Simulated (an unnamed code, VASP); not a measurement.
# TiTlCl3: VASP beside the unnamed code

Aim: how closely do two programs agree when they are given the same cell, functional and k mesh? The cell is generated by rule, not measured, and may not be a known phase. The cell is taken from a series of runs on this material, whose earlier steps may have relaxed, scaled, displaced or heated it; both programs get it as it stands.

Main program and level: unnamed code; plane waves, with VASP 6.6.1 beside it; PBE.

The structure was built from a prototype and need not be the compound's stable phase.

## (1) Set-up

The structure is cubic, space group Pm-3m (No. 221). The conventional cell has a = 5.168 Å, b = 5.168 Å, c = 5.168 Å, α = 90.00°, β = 90.00°, γ = 90.00°. Tl has 12 Cl at 3.65 Å nearest. Nearest to Ti lie 6 Cl at 2.58 Å. Nearest to Cl lie 2 Ti at 2.58 Å. Farther neighbours and most contacts between anions are not listed.

## (2) the unnamed code: relaxation of cell and atoms, PBE

The unnamed code runs on its default PAW (the set named soft_2) files.

The relaxed volume is the usual yardstick between codes: in a stiff, nearly cubic crystal its relative difference is about their pressure difference at one cell divided by the bulk modulus.

input.yaml

```yaml
crystal:
  lattice:
    - [5.1678, 0.0, 0.0]
    - [0.0, 5.1678, 0.0]
    - [0.0, 0.0, 5.1678]
  atoms:
    - { symbol: Tl, position: [0.0, 0.0, 0.0] }
    - { symbol: Ti, position: [0.5, 0.5, 0.5] }
    - { symbol: Cl, position: [0.5, 0.5, 0.0] }
    - { symbol: Cl, position: [0.5, 0.0, 0.5] }
    - { symbol: Cl, position: [0.0, 0.5, 0.5] }
kpoints:
  mp_grid: { grid: [4, 4, 4] }
hamiltonian:
  xc: pbe
scf:
  occupations: { method: fermi_dirac, width: 0.02 }
relax:
  f_tol: 0.01
  max_steps: 80
  cell: {}
```

Run with:

```sh
dft run input.yaml --threads 4 --pin off --max-ram 9216MiB --backend cpu --events-out ev --progress --plain --runs-dir out
```

Numbers of over 12 decimals in the logs are rounded to 6 here.

The log of the run:

```text
Engine: dft, x86_64-unknown-linux-gnu
Pseudopotentials: kind: paw
Pseudopotential: Tl, paw, valence charge 13, recommended cutoff 420 eV (normal), Tl.paw
Pseudopotential: Ti, paw, valence charge 12, recommended cutoff 420 eV (normal), Ti.paw
Pseudopotential: Cl, paw, valence charge 7, recommended cutoff 420 eV (normal), Cl.paw
Functional definition: PBE
  parameter kappa = 0.804
  parameter beta = 0.066725
  exchange = pbe_x(kappa = kappa, mu = beta*pi^2/3)
  correlation = pbe_c(beta = beta)
Crystal: 5 atoms, lattice volume = 138.012 Å³
Basis set: ecut = 420 eV, 2721 PW (Γ), exchange–correlation on 72×72×72 points (8 copies of the dense FFT grid, shifted against one another)
Bands: 28, of which v1, the nominal top of the filled ones, is band 23 counted from 1 (22 counted from 0)
Symmetry: 48 space group operations
Space group: Pm-3m (ITA 221), of the structure as read, at distance tolerance 5.2e-5 Å
k-points: 10 of 64
Non-local potential: Tl, projectors of the file, l = 0: 2, l = 1: 2, l = 2: 2, l = 3: 1
Non-local potential: Ti, projectors of the file, l = 0: 3, l = 1: 2, l = 2: 3, l = 3: 1
Non-local potential: Cl, projectors of the file, l = 0: 2, l = 1: 2, l = 2: 2
PAW form: soft (Blöchl's): semilocal exchange-correlation on the pseudo side does not see the compensation charge
PAW one-centre angular grid: Tl, 590 points (default); XC on 64 Gauss nodes
PAW one-centre angular grid: Ti, 590 points (default); XC on 64 Gauss nodes
PAW one-centre angular grid: Cl, 110 points (default); XC on 64 Gauss nodes
Initial density: superposition of atomic densities (neutral atoms: chi_scale 0, normalization atom), corrected by the library's trained network
Initial wavefunctions: pseudopotential atomic-orbital guess
Functional: x = pbe(κ = 0.804, μ = 0.219515), c = pbe(β = 0.066725)
SCF iter   1: F=—  HF=-17187.747623 eV  |F-HF|=—  |Δ(HF+E_count)|=         —  Δρ=3.38e-3  dr2=2.68e-2  ethr=1.77e-3  ⟨swp⟩=6.7  Hψ=1270  notcnv=0
preconditioner: auto → LDOS  [metal: Δε(μ)=0.081 eV  Ē_g=9.545 eV  σ=0.020 eV  W_gap=0.50  n_scr=26 (ndim 8)  ℏωp=19.5 eV  f_vac=0.029  D(μ)=4.10/eV (n_scr^D=26)  β→1.0]
SCF iter   2: F=—  HF=-17187.744006 eV  |F-HF|=—  |Δ(HF+E_count)|=   3.62e-3  Δρ=1.72e-3  dr2=9.27e-3  ethr=5.83e-5  ⟨swp⟩=2.0  Hψ=410  notcnv=0  defer=2
SCF iter   3: F=—  HF=-17187.742354 eV  |F-HF|=—  |Δ(HF+E_count)|=   1.65e-3  Δρ=9.59e-4  dr2=1.50e-3  ethr=2.02e-5  ⟨swp⟩=2.0  Hψ=420  notcnv=0  defer=2
SCF iter   4: F=—  HF=-17187.741915 eV  |F-HF|=—  |Δ(HF+E_count)|=   4.39e-4  Δρ=2.54e-4  dr2=1.45e-4  ethr=3.26e-6  ⟨swp⟩=2.6  Hψ=544  notcnv=0  defer=2
SCF iter   5: F=—  HF=-17187.741924 eV  |F-HF|=—  |Δ(HF+E_count)|=   9.07e-6  Δρ=6.51e-5  dr2=5.54e-6  ethr=3.15e-7  ⟨swp⟩=2.0  Hψ=429  notcnv=0  defer=2
SCF iter   6: F=—  HF=-17187.741888 eV  |F-HF|=—  |Δ(HF+E_count)|=   3.62e-5  Δρ=3.00e-5  dr2=1.05e-6  ethr=1.20e-8  ⟨swp⟩=2.0  Hψ=503  notcnv=0  defer=2
SCF iter   7: F=-17187.741888 eV  HF=-17187.741888 eV  |F-HF|=1.35e-8  |Δ(HF+E_count)|=   2.57e-7  Δρ=4.06e-6  dr2=9.48e-9  ethr=2.17e-10  ⟨swp⟩=3.0  Hψ=1266  notcnv=0
SCF 1 converged in 7 iterations: F = -17187.741888 eV  dr2 = 9.48e-9
  greatest PAW one-centre occupation: 0.999 electrons in one spin orbital (limit 2), on the Ti atom at site 1 (counted from 0), in its partial waves of l = 0
relax step   1: F+E_penalty+E_count = -17187.74188760 eV  Δ(F+E_penalty+E_count) = +0.000e0 eV  max|allowed force component| = 3.797e-29 eV/Å  Δτ_max = 0.0000 Å  P = -3.678 GPa  Ω = 138.012 Å³  (7 SCF iters, dr2 threshold 1.00e-7 eV, accepted)
[...]
relax step   2: F+E_penalty+E_count = -17187.92522003 eV  Δ(F+E_penalty+E_count) = -1.833e-1 eV  max|allowed force component| = 3.148e-29 eV/Å  Δτ_max = 0.0000 Å  P = -1.397 GPa  Ω = 126.932 Å³  energy of the carried Pulay correction = +8.269e-4 eV  (7 SCF iters, dr2 threshold 5.00e-7 eV, accepted)
[...]
relax step   3: F+E_penalty+E_count = -17187.94522018 eV  Δ(F+E_penalty+E_count) = -2.000e-2 eV  max|allowed force component| = 1.253e-29 eV/Å  Δτ_max = 0.0000 Å  P = +0.430 GPa  Ω = 120.990 Å³  energy of the carried Pulay correction = +1.300e-3 eV  (7 SCF iters, dr2 threshold 5.00e-7 eV, accepted)
[...]
relax step   4: F+E_penalty+E_count = -17187.94678187 eV  Δ(F+E_penalty+E_count) = -1.562e-3 eV  max|allowed force component| = 2.392e-29 eV/Å  Δτ_max = 0.0000 Å  P = -0.004 GPa  Ω = 122.256 Å³  energy of the carried Pulay correction = +1.197e-3 eV  (6 SCF iters, dr2 threshold 4.61e-7 eV, accepted)
[...]
relax step   5: F+E_penalty+E_count = -17187.94544291 eV  Δ(F+E_penalty+E_count) = +1.339e-3 eV  max|allowed force component| = 3.997e-30 eV/Å  Δτ_max = 0.0000 Å  P = -0.002 GPa  Ω = 122.256 Å³  stress off target by 2.37e-3 GPa  SCF on the basis re-selected at this cell (its energy is not comparable with the rows above)  (7 SCF iters)
basis re-selected at this cell: Δ(F+E_penalty+E_count) = +1.339e-3 eV, ΔP = +0.001 GPa vs the last step (what re-selecting the basis moved, of the pressure what is left beyond the Pulay correction that the steps carried, after the strain that the cell walked since its last selection, with what the two solves' SCF thresholds leave and, on support functions, any second-order correction that the steps lacked; it is no m [...]
SCF converged after 7 iterations
Free energy (F): -17187.945443 eV
Harris-Foulkes:  -17187.945443 eV  (|F-HF|=1.46e-11)
Internal energy: -17187.938493 eV  (E = F + TS)
E sigma→0 (E₀):  -17187.941968 eV
Entropy (-TS):   -0.006950 eV (-1.390 meV/atom)
Fermi energy:    8.136395 eV
--- Per-component energies (eV) ---
  E_band       = -291.510281
  E_kinetic    = 1087.615860
  E_local      = -2899.754723  (includes V_loc(G=0)·N_el)
  E_nonlocal   = 414.633612
  E_hartree    = 1083.693467
  E_xc         = -649.391009
  E_vxc        = -629.496209  (∫ρ·V_xc dr)
  E_paw        = -13188.467440  (= ΣΔE_a)
  E_vpaw       = -431.896499  (= ΣTr[D̂ρ^β])
  E_aug_tail   = 0.000417  (compensation charges beyond the density's cutoff)
  E_ewald      = -3036.268677
  E_smearing   = -0.006950  (= −TS)
  E_closure    = -0.000000  (closes the sum)
  Σ components = -17187.945443   (vs F -17187.945443, Δ=0.00e0)
--- Forces (eV/Å), atoms counted from 1 ---
  atom   1  Tl     0.00000000     0.00000000    -0.00000000
  atom   2  Ti    -0.00000000     0.00000000    -0.00000000
  atom   3  Cl    -0.00000000     0.00000000    -0.00000000
  atom   4  Cl     0.00000000     0.00000000     0.00000000
  atom   5  Cl     0.00000000     0.00000000     0.00000000
  max |Σ_I F_I| component: 5.98e-30 eV/Å
--- Stress (GPa, compression-positive) ---
       -0.002369      -0.000000      -0.000000
       -0.000000      -0.002369       0.000000
       -0.000000       0.000000      -0.002369
  P = ⅓ Tr σ = -0.0024 GPa (-0.024 kbar)
--- Relaxed structure (4 steps of the walk, 4 accepted, 1 SCFs on fresh bases) ---
  F+E_penalty+E_count = -17187.94544291 eV   max|allowed force component| = 3.997e-30 eV/Å   (the final SCF, on the basis selected at the relaxed cell)
  cell:  # Å, volume = 122.2561 Å³
    - [4.963143, 0, 0]
    - [0, 4.963143, 0]
    - [0, 0.0, 4.963143]
  atoms:
    - { symbol: Tl, position: [0, 0, 0] }
    - { symbol: Ti, position: [0.5, 0.5, 0.5] }
    - { symbol: Cl, position: [0.5, 0.5, 0] }
    - { symbol: Cl, position: [0.5, 0, 0.5] }
    - { symbol: Cl, position: [0, 0.5, 0.5] }
```

It took 2.5 s on 4 threads of Intel Xeon Platinum 8559C (Emerald Rapids), shared host; peak memory 0.52 GiB.

Reading the cycles: dr2 is the Hartree energy of the density residual (eV), the measure of convergence; HF is the Harris–Foulkes estimate of the energy, which meets the free energy F at convergence.

## (3) VASP: relaxation of cell and atoms, PBE

The same cell, functional, mesh and smearing now go to VASP, with its own data sets.

Lines of VASP's logs that name or quote its potential files are left out.

INCAR

```
  PREC = Accurate
  ENCUT = 600
  EDIFF = 1E-6
  ISMEAR = -1
  SIGMA = 0.02
  LREAL = False
  LASPH = True
  NELM = 80
  ALGO = Normal
  ISIF = 3
  LWAVE = False
  LCHARG = False
  GGA = PE
  IBRION = 2
  NSW = 100
  EDIFFG = -0.01
```

POSCAR

```
TiTlCl3
1.0
    5.1678000000      0.0000000000      0.0000000000
    0.0000000000      5.1678000000      0.0000000000
    0.0000000000      0.0000000000      5.1678000000
Tl Ti Cl
1 1 3
Direct
    0.0000000000      0.0000000000      0.0000000000
    0.5000000000      0.5000000000      0.5000000000
    0.5000000000      0.5000000000      0.0000000000
    0.5000000000      0.0000000000      0.5000000000
    0.0000000000      0.5000000000      0.5000000000
```

KPOINTS

```
Automatic mesh
0
Gamma
  4 4 4
```

Potentials, in the order of the species: Tl_d, Ti_sv and Cl (PBE family, release 64).

Run with:

```sh
mpirun -np 1 vasp_std > vasp.out
```

The log of the run:

```text
[banner, memory and clock lines left out]
POSCAR found type information on POSCAR TlTiCl
 POSCAR found :  3 types and       5 ions
 LDA part: xc-table for (Slater+PW92), standard interpolation
 POSCAR, INCAR and KPOINTS ok, starting setup
 FFT: planning ... GRIDC
 FFT: planning ... GRID_SOFT
 FFT: planning ... GRID
 WAVECAR not read
 entering main loop
N       E                     dE             d eps       ncg     rms          rms(c)
DAV:   1     0.458941969980E+03    0.45894E+03   -0.24124E+04   540   0.178E+03
DAV:   2     0.318799336621E+02   -0.42706E+03   -0.41742E+03   633   0.417E+02
DAV:   3    -0.193003651323E+02   -0.51180E+02   -0.50539E+02   801   0.127E+02
DAV:   4    -0.228324806194E+02   -0.35321E+01   -0.34560E+01   824   0.279E+01
DAV:   5    -0.230419280824E+02   -0.20945E+00   -0.20714E+00   788   0.491E+00    0.115E+01
DAV:   6    -0.219482584655E+02    0.10937E+01   -0.41300E+01   771   0.257E+01    0.631E+00
DAV:   7    -0.211277259431E+02    0.82053E+00   -0.42477E+00   687   0.147E+01    0.334E+00
DAV:   8    -0.210222727434E+02    0.10545E+00   -0.29972E-01   764   0.294E+00    0.184E+00
DAV:   9    -0.209721648613E+02    0.50108E-01   -0.19266E-01   724   0.190E+00    0.368E-01
DAV:  10    -0.209740250784E+02   -0.18602E-02   -0.28726E-02   606   0.728E-01    0.127E-01
DAV:  11    -0.209745042450E+02   -0.47917E-03   -0.13273E-03   746   0.206E-01    0.968E-02
DAV:  12    -0.209747111111E+02   -0.20687E-03   -0.26131E-04   638   0.881E-02    0.233E-02
DAV:  13    -0.209747440439E+02   -0.32933E-04   -0.60946E-05   649   0.437E-02    0.523E-03
DAV:  14    -0.209747448646E+02   -0.82067E-06   -0.52383E-06   645   0.110E-02
   1 F= -.20974745E+02 E0= -.20971378E+02  d E =-.209747E+02
[...]
2 F= -.21163053E+02 E0= -.21159599E+02  d E =-.188308E+00
[...]
3 F= -.21174442E+02 E0= -.21170923E+02  d E =-.199698E+00
       N       E                     dE             d eps       ncg     rms          rms(c)
DAV:   1    -0.211770324606E+02   -0.25895E-02   -0.55766E-02   559   0.193E+00    0.353E-01
DAV:   2    -0.211747857738E+02    0.22467E-02   -0.90064E-03   647   0.751E-01    0.973E-02
DAV:   3    -0.211744796235E+02    0.30615E-03   -0.12612E-03   642   0.223E-01    0.580E-02
DAV:   4    -0.211744608853E+02    0.18738E-04   -0.17296E-04   720   0.892E-02    0.395E-02
DAV:   5    -0.211744765243E+02   -0.15639E-04   -0.30970E-05   849   0.247E-02    0.127E-02
DAV:   6    -0.211744821389E+02   -0.56146E-05   -0.88490E-06   660   0.136E-02    0.447E-03
DAV:   7    -0.211744828079E+02   -0.66903E-06   -0.79841E-07   398   0.474E-03
   4 F= -.21174483E+02 E0= -.21170959E+02  d E =-.199738E+00
[... lines that VASP prints between these steps are left out, but for these:]
 ZBRENT: extrapolating
 reached required accuracy - stopping structural energy minimisation
```

(Continued in part 2 of 2.)

[Lines on the potential files, build, host, timing and source positions are cut from VASP's logs without a mark.]

[Logs are printed without paths, hosts, clocks, repeated set-up lines and the standing remarks that a program may print on its own settings, such as how far it seeks lower states.]

[Hosts, paths, dates, database ids (printed as entryN), source tags and the programs' standing remarks are cut or masked in the printed files.]

[VASP runs that did not converge can be left out without a line of their own.]
